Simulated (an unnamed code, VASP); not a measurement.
# GeF (honeycomb Ge sheet capped with F on both sides): VASP beside the unnamed code, part 2 of 2

Wanted: the spread between two codes on one cell, functional and k mesh. Of the first pair: The structure shown is the start of the unnamed-code relaxation below; VASP solves that cell, so the two are compared at the walk's first step.

VASP 6.6.1 and the unnamed code.

So far: The starting structure; the unnamed code: relaxation, PBE; VASP: single point, PBE, start cell, pair 1.

## Step 3: VASP: single point, PBE, start cell, pair 1 (continued)

Level of this step: PBE; plane waves and PAW (Ge_d, F) (VASP).

Numbers of over 12 decimals in the logs are rounded to 6 here.

From OUTCAR (step 3):

```text
ion  position               nearest neighbor table
   1  0.333  0.667  0.517-   3 1.77   2 2.55   2 2.55   2 2.55
   2  0.667  0.333  0.483-   4 1.77   1 2.55   1 2.55   1 2.55
   3  0.333  0.667  0.621-   1 1.77
   4  0.667  0.333  0.379-   2 1.77

  LATTYP: Found a hexagonal cell.
 ALAT       =     4.3156510000
 C/A-ratio  =     3.9484193694

 Subroutine GETGRP returns: Found 12 space group operations
 (whereof 12 operations were pure point group operations)

The static configuration has the point symmetry D_3d.

 Found      8 irreducible k-points:

   k-points           NKPTS =      8   k-points in BZ     NKDIM =      8   number of bands    NBANDS=     27

   dimension x,y,z NGX =    32 NGY =   32 NGZ =  128
   dimension x,y,z NGXF=    64 NGYF=   64 NGZF=  256

   ENCUT  =  520.0 eV  38.22 Ry    6.18 a.u.   8.02  8.02 31.68*2*pi/ulx,y,z

   NELECT =      42.0000    total number of electrons

 k-points in reciprocal lattice and weights: Automatic mesh
   0.00000000  0.00000000  0.00000000       0.020
   0.14285714 -0.00000000  0.00000000       0.122
   0.28571429  0.00000000  0.00000000       0.122
   0.42857143  0.00000000  0.00000000       0.122
   0.14285714  0.14285714  0.00000000       0.122
   0.28571429  0.14285714  0.00000000       0.245
   0.42857143  0.14285714  0.00000000       0.122
   0.28571429  0.28571429  0.00000000       0.122

 average (electrostatic) potential at core
       1 -83.6802       2 -83.6802       3 -83.7898       4 -83.7898

 E-fermi :  -4.5969

 k-point     1 :       0.0000    0.0000    0.0000
  band No.  band energies     occupation
    ...
     18      -8.3834      2.00000
     19      -8.3834      2.00000
     20      -4.9297      1.99743
     21      -4.5998      1.02889
     22      -4.5998      1.02883
     23      -2.4955      0.00000
     24      -0.6689      0.00000
     25      -0.6689      0.00000
     26       1.3556      0.00000
     27       2.3743      0.00000

 k-point     2 :       0.1429   -0.0000    0.0000
  band No.  band energies     occupation
    ...
     17      -8.6671      2.00000
     18      -8.3832      2.00000
     19      -8.3598      2.00000
     20      -6.3573      2.00000
     21      -4.8658      1.99081
     22      -3.2888      0.00000
     23      -2.2356      0.00000
     24      -0.6054      0.00000
     25       0.0055      0.00000
     26       1.6601      0.00000
    ...

 k-point     3 :       0.2857    0.0000    0.0000
  band No.  band energies     occupation
    ...
     17      -8.7607      2.00000
     18      -8.3876      2.00000
     19      -8.3070      2.00000
     20      -7.3721      2.00000
     21      -5.2978      2.00000
     22      -2.9111      0.00000
     23      -1.7811      0.00000
     24       0.8298      0.00000
     25       1.5778      0.00000
     26       1.9851      0.00000
    ...

  Total       -0.2133018     -0.2133018      0.2586321     -0.0000000      0.0000000     -0.0000000
  in kB       -1.2434042     -1.2434039      1.5076486     -0.0000002      0.0000000     -0.0000000
  external PRESSURE =      -0.3263865 kB  Pullay stress =       0.0000000 kB

  energy-cutoff  :      520.00
  volume of cell :      274.85
      direct lattice vectors                 reciprocal lattice vectors
     4.315651000  0.000000000  0.000000000     0.231714752  0.133780558  0.000000000
    -2.157825000  3.737463000  0.000000000     0.000000000  0.267561177  0.000000000
     0.000000000  0.000000000 17.040000000     0.000000000  0.000000000  0.058685446

 POSITION                                       TOTAL-FORCE (eV/Angst)
 -----------------------------------------------------------------------------------
     -0.00000      2.49164      8.80207        -0.000000      0.000000     -0.062057
      2.15783      1.24582      8.23793         0.000000      0.000000      0.062057
     -0.00000      2.49164     10.57429         0.000000     -0.000000      0.095056
      2.15783      1.24582      6.46571        -0.000000      0.000000     -0.095056
 -----------------------------------------------------------------------------------
    total drift:                                0.002654     -0.000000      0.000000

  FREE ENERGIE OF THE ION-ELECTRON SYSTEM (eV)
  ---------------------------------------------------
  free  energy   TOTEN  =       -18.0792748371 eV

  energy  without entropy=      -18.0760681058  energy(sigma->0) =      -18.07767147

 total charge
# of ion       s       p       d       tot
------------------------------------------
    1        1.147   1.105  10.097  12.349
    2        1.147   1.105  10.097  12.349
    3        1.747   4.317   0.000   6.064
    4        1.747   4.317   0.000   6.064
--------------------------------------------------
tot          5.787  10.844  20.194  36.826

[... 3 further parts left out ...]
```

## Step 4: Side by side

Known differences besides the potentials themselves: the cutoff is 420 eV in the unnamed code and 520 eV in VASP. Total energies have different zeros and are not compared.

Forces (eV/Å; atoms numbered as in POSCAR):

```
atom       unnamed x, y, z          VASP x, y, z
 Ge1   0.000, 0.000, 0.025  0.000, 0.000, -0.062
 Ge2  0.000, 0.000, -0.025   0.000, 0.000, 0.062
  F3   0.000, 0.000, 0.011   0.000, 0.000, 0.095
  F4  0.000, 0.000, -0.011  0.000, 0.000, -0.095
```

The forces differ by 49 meV/Å r.m.s., where the r.m.s. force is 0.011 eV/Å in the unnamed code and 0.046 eV/Å in VASP: the atoms lie near their places of rest in the unnamed code, so a percentage would say little (all taken over all components). Where the cell holds vacuum, a pressure given here is an average over it and none of the material.

## Step 5: unnamed code: relaxation, PBE

This run makes the geometry at which the two programs are then compared.

The structure compared here is the end of the unnamed-code relaxation.

This is the run of step 2 again, met here at its other cell.

## Step 6: VASP: single point, PBE, cell relaxed in part, pair 2

The same cell, functional, mesh and smearing now go to VASP, with its own data sets.

INCAR reads:

```
SYSTEM = GeF
PREC = Accurate
ENCUT = 600
EDIFF = 1E-06
NELM = 120
ISMEAR = -1
SIGMA = 0.05
LREAL = .FALSE.
ALGO = Normal
GGA = PE
NBANDS = 27
LORBIT = 11
LWAVE = .FALSE.
LCHARG = .FALSE.
ISIF = 2
LASPH = .TRUE.
GGA_COMPAT = .FALSE.
```

POSCAR reads:

```
GeF
1.0
    4.3021594206     -0.0000002882      0.0000000000
   -2.1510794607      3.7257794934      0.0000000000
    0.0000000000      0.0000000000     17.0400000000
Ge F
2 2
Direct
    0.3333333333      0.6666666667      0.5169190618
    0.6666666667      0.3333333333      0.4830809382
    0.3333333333      0.6666666667      0.6209203362
    0.6666666667      0.3333333333      0.3790796638
```

KPOINTS reads:

```
Automatic mesh
0
Gamma
7 7 1
0 0 0
```

Potentials, in the order of the species: Ge_d and F (PBE family, release 64).

The run is started by

```bash
$ mpirun -np 1 vasp_std
```

Log:

```text
[... set-up lines as in an earlier step ...]
 entering main loop
       N       E                     dE             d eps       ncg     rms          rms(c)
DAV:   1     0.421055511096E+03    0.42106E+03   -0.22138E+04   503   0.214E+03
DAV:   2     0.569268062849E+02   -0.36413E+03   -0.35122E+03   521   0.504E+02
DAV:   3    -0.165981875672E+02   -0.73525E+02   -0.73011E+02   586   0.195E+02
DAV:   4    -0.197082043947E+02   -0.31100E+01   -0.31016E+01   522   0.497E+01
[...]
DAV:  20    -0.180840764222E+02   -0.26265E-05   -0.18798E-07   401   0.431E-03    0.181E-04
DAV:  21    -0.180840777010E+02   -0.12789E-05   -0.70383E-08   347   0.196E-03    0.162E-04
DAV:  22    -0.180840779102E+02   -0.20913E-06   -0.20295E-08   305   0.183E-03
   1 F= -.18084078E+02 E0= -.18082470E+02  d E =-.321666E-02
```

From OUTCAR (step 6):

```text
  Total       -0.1296910     -0.1296910      0.1443225     -0.0000000     -0.0000000     -0.0000000
  in kB       -0.7607591     -0.7607591      0.8465864     -0.0000000     -0.0000000     -0.0000000
  external PRESSURE =      -0.2249773 kB  Pullay stress =       0.0000000 kB

 POSITION                                       TOTAL-FORCE (eV/Angst)
 -----------------------------------------------------------------------------------
      0.00000      2.48385      8.80830        -0.000000      0.000000     -0.082796
      2.15108      1.24193      8.23170         0.000000     -0.000000      0.082796
      0.00000      2.48385     10.58048        -0.000000      0.000000      0.075195
      2.15108      1.24193      6.45952         0.000000      0.000000     -0.075195
 -----------------------------------------------------------------------------------
    total drift:                                0.000000      0.000000     -0.000000

  FREE ENERGIE OF THE ION-ELECTRON SYSTEM (eV)
  ---------------------------------------------------
  free  energy   TOTEN  =       -18.0840779102 eV

  energy  without entropy=      -18.0808612463  energy(sigma->0) =      -18.08246958

[... 1 part as in an earlier step ...]

[... 2 further parts left out ...]
[key lines of the parts left out:]
E-fermi :  -4.5813
```

## Step 7: Side by side

What differs besides the data sets and the points named for the pairs above, as far as they apply: the cutoff is 420 eV in the unnamed code and 600 eV in VASP; the unnamed code's pressure holds a Pulay correction, VASP's none. Total energies have different zeros and are not compared.

Both answers:

```
      quantity  unnamed  VASP  difference
pressure (GPa)   -0.02  -0.02       +0.01
```

Forces (eV/Å; atoms numbered as in POSCAR):

```
atom       unnamed x, y, z          VASP x, y, z
 Ge1  0.000, 0.000, -0.001  0.000, 0.000, -0.083
 Ge2   0.000, 0.000, 0.001   0.000, 0.000, 0.083
  F3  0.000, 0.000, -0.005   0.000, 0.000, 0.075
  F4   0.000, 0.000, 0.005  0.000, 0.000, -0.075
```

The forces differ by 47 meV/Å r.m.s., where the r.m.s. force is 0.002 eV/Å in the unnamed code and 0.046 eV/Å in VASP: the atoms lie near their places of rest in the unnamed code, so a percentage would say little (all taken over all components). Where the cell holds vacuum, a pressure given here is an average over it and none of the material.

## Step 8: What came out

| Quantity | Value |
| --- | --- |
| r.m.s. force difference (single point, PBE, start cell, pair 1) | 49 meV/Å |
| r.m.s. force difference (single point, PBE, cell relaxed in part, pair 2) | 47 meV/Å |

**Reading.** The r.m.s. force difference is 49 meV/Å (single point, PBE, start cell, pair 1), beyond the 12 meV/Å picked in this series as the mark of a large difference. What causes the difference of the single point, PBE, start cell, pair 1 pair stays open here. What causes the difference of the single point, PBE, cell relaxed in part, pair 2 pair stays open here. How closely two codes agree says nothing of how well the functional describes the real material.

[Lines on the potential files, build, host, timing and source positions are cut from VASP's logs without a mark.]

[Logs are printed without paths, hosts, clocks, repeated set-up lines and the standing remarks that a program may print on its own settings, such as how far it seeks lower states.]

[Hosts, paths, dates, database ids (printed as entryN), source tags and the programs' standing remarks are cut or masked in the printed files.]

[VASP runs that did not converge can be left out without a line of their own.]
